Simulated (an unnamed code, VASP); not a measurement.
# SnO2 (rutile SnO2, size series): VASP beside the unnamed code, part 2 of 2

Aim: how closely do two programs agree when they are given the same cell, functional and k mesh? Of the first pair: The structure shown is the start of the unnamed-code relaxation below; VASP solves that cell, so the two are compared at the walk's first step.

VASP 6.6.1 and the unnamed code.

So far. Step 3 (VASP: single point, RPBE, start cell, pair 1): The run ends at a pressure of 15.87 GPa, with forces up to 0.29 eV/Å.

**6. VASP: single point, RPBE, relaxed cell, pair 2**

Level of this step: RPBE; plane waves and PAW (Sn_d, O) (VASP).

The same cell, functional and mesh now go to VASP, with its own data sets.

The input, INCAR:

```
SYSTEM = SnO2
PREC = Accurate
ENCUT = 600
EDIFF = 1E-06
NELM = 120
ISMEAR = 0
SIGMA = 0.01
LREAL = Auto
ALGO = Normal
GGA = RP
NBANDS = 488
LORBIT = 11
LWAVE = .FALSE.
LCHARG = .FALSE.
ISIF = 2
LASPH = .TRUE.
GGA_COMPAT = .FALSE.
EFERMI = MIDGAP
NCORE = 2
```

The input, POSCAR:

```
SnO2
1.0
    9.7499510000      0.0000000000      0.0000000000
    0.0000000000      9.7499510000      0.0000000000
    0.0000000000      0.0000000000     12.9886450000
Sn O
32 64
Direct
    0.0000000000      0.0000000000      0.0000000000
    0.2500000000      0.2500000000      0.1250000000
    0.0000000000      0.0000000000      0.2500000000
    0.2500000000      0.2500000000      0.3750000000
    0.0000000000      0.0000000000      0.5000000000
    0.2500000000      0.2500000000      0.6250000000
    0.0000000000      0.0000000000      0.7500000000
    0.2500000000      0.2500000000      0.8750000000
    0.0000000000      0.5000000000      0.0000000000
    0.2500000000      0.7500000000      0.1250000000
    0.0000000000      0.5000000000      0.2500000000
    0.2500000000      0.7500000000      0.3750000000
    0.0000000000      0.5000000000      0.5000000000
    0.2500000000      0.7500000000      0.6250000000
    0.0000000000      0.5000000000      0.7500000000
    0.2500000000      0.7500000000      0.8750000000
    0.5000000000      0.0000000000      0.0000000000
    0.7500000000      0.2500000000      0.1250000000
    0.5000000000      0.0000000000      0.2500000000
    0.7500000000      0.2500000000      0.3750000000
    0.5000000000      0.0000000000      0.5000000000
    0.7500000000      0.2500000000      0.6250000000
    0.5000000000      0.0000000000      0.7500000000
    0.7500000000      0.2500000000      0.8750000000
    0.5000000000      0.5000000000      0.0000000000
    0.7500000000      0.7500000000      0.1250000000
    0.5000000000      0.5000000000      0.2500000000
    0.7500000000      0.7500000000      0.3750000000
    0.5000000000      0.5000000000      0.5000000000
    0.7500000000      0.7500000000      0.6250000000
[... 60 atom lines left out ...]
    0.5964600000      0.9035400000      0.6250000000
    0.9035400000      0.5964600000      0.6250000000
    0.6535400000      0.6535400000      0.7500000000
    0.8464600000      0.8464600000      0.7500000000
    0.5964600000      0.9035400000      0.8750000000
    0.9035400000      0.5964600000      0.8750000000
```

The input, KPOINTS:

```
Automatic mesh
0
Gamma
1 1 1
0 0 0
```

The projector-augmented-wave data sets are Sn_d and O (PBE family, release 64).

Command:

```bash
$ mpirun -np 8 vasp_gam
```

Output:

```text
[banner, memory and clock lines left out]
running    8 mpi-ranks, on    1 nodes
[...]
[... a notice as in an earlier step ...]

 LDA part: xc-table for (Slater+PW92), standard interpolation
 POSCAR, INCAR and KPOINTS ok, starting setup
[...]
entering main loop
       N       E                     dE             d eps       ncg     rms          rms(c)
DAV:   1     0.258093725828E+05    0.25809E+05   -0.34632E+05   992   0.334E+03
DAV:   2     0.650275363123E+04   -0.19307E+05   -0.18506E+05   976   0.103E+03
DAV:   3     0.424748287326E+03   -0.60780E+04   -0.55617E+04  1080   0.407E+02
DAV:   4    -0.591406598751E+03   -0.10162E+04   -0.97902E+03  1112   0.174E+02
[...]
DAV:  14    -0.559640460283E+03   -0.12604E-05   -0.29876E-05  1080   0.105E-02    0.717E-03
DAV:  15    -0.559640463923E+03   -0.36403E-05   -0.18788E-06   688   0.536E-03    0.192E-03
DAV:  16    -0.559640464261E+03   -0.33750E-06   -0.10964E-06   592   0.221E-03
   1 F= -.55964046E+03 E0= -.55964046E+03  d E =0.000000E+00
```

OUTCAR, selected parts (step 6):

```text
  Total        2.4175697      2.4175697      3.6473827      0.0000000      0.0000000      0.0000000
  in kB        3.1370460      3.1370460      4.7328551      0.0000000      0.0000000      0.0000000
  external PRESSURE =       3.6689823 kB  Pullay stress =       0.0000000 kB

 POSITION                                       TOTAL-FORCE (eV/Angst)
 -----------------------------------------------------------------------------------
      0.00000      0.00000      0.00000         0.000000     -0.000000      0.000000
      2.43749      2.43749      1.62358         0.000000     -0.000000      0.000000
      0.00000      0.00000      3.24716         0.000000     -0.000000      0.000000
      2.43749      2.43749      4.87074         0.000000     -0.000000      0.000000
      0.00000      0.00000      6.49432         0.000000     -0.000000      0.000000
      2.43749      2.43749      8.11790         0.000000     -0.000000      0.000000
      0.00000      0.00000      9.74148         0.000000     -0.000000      0.000000
      2.43749      2.43749     11.36506         0.000000     -0.000000      0.000000
      0.00000      4.87498      0.00000         0.000000     -0.000000      0.000000
      2.43749      7.31246      1.62358         0.000000     -0.000000      0.000000
      0.00000      4.87498      3.24716         0.000000     -0.000000      0.000000
      2.43749      7.31246      4.87074         0.000000     -0.000000      0.000000
[...]
3.93450      0.94048      1.62358        -0.013926      0.013926      0.000000
[...]
-----------------------------------------------------------------------------------
    total drift:                               -0.000000      0.000000     -0.000000

  FREE ENERGIE OF THE ION-ELECTRON SYSTEM (eV)
  ---------------------------------------------------
  free  energy   TOTEN  =      -559.6404642609 eV

  energy  without entropy=     -559.6404642609  energy(sigma->0) =     -559.64046426

[... 3 further parts left out ...]
[key lines of the parts left out:]
E-fermi :   5.7111
```

The run ends at a pressure of 0.37 GPa, with forces up to 0.020 eV/Å.

**7. Side by side**

What differs besides the data sets and the points named for the pairs above, as far as they apply: the cutoff is 420 eV in the unnamed code and 600 eV in VASP (PREC = Accurate, projectors in real space). Total energies have different zeros and are not compared.

The two programs side by side:

```tsv
quantity	unnamed code	VASP	difference
pressure (GPa)	0.03	0.37	-0.34
gap on the k mesh (eV)	0.564	0.551	+0.013
```

The largest component of a force difference here is 14 meV/Å. A gap on the mesh is an upper bound, since the band edges may lie between its points.

**8. Results**

* r.m.s. force difference (single point, RPBE, start cell, pair 1): 11 meV/Å
* difference in gap on the k mesh (single point, RPBE, relaxed cell, pair 2): 0.013 eV
* r.m.s. force difference (single point, RPBE, relaxed cell, pair 2): 9.7 meV/Å

What this shows: The r.m.s. force difference is 11 meV/Å (single point, RPBE, start cell, pair 1), within the 12 meV/Å picked in this series as the mark of a large difference. Such differences can come from data sets, numerical settings and the points named under the comparisons, not from the functional's error against experiment.

[Lines on the potential files, build, host, timing and source positions are cut from VASP's logs without a mark.]

[Logs are printed without paths, hosts, clocks, repeated set-up lines and the standing remarks that a program may print on its own settings, such as how far it seeks lower states.]

[Hosts, paths, dates, database ids (printed as entryN), source tags and the programs' standing remarks are cut or masked in the printed files.]

[VASP runs that did not converge can be left out without a line of their own.]
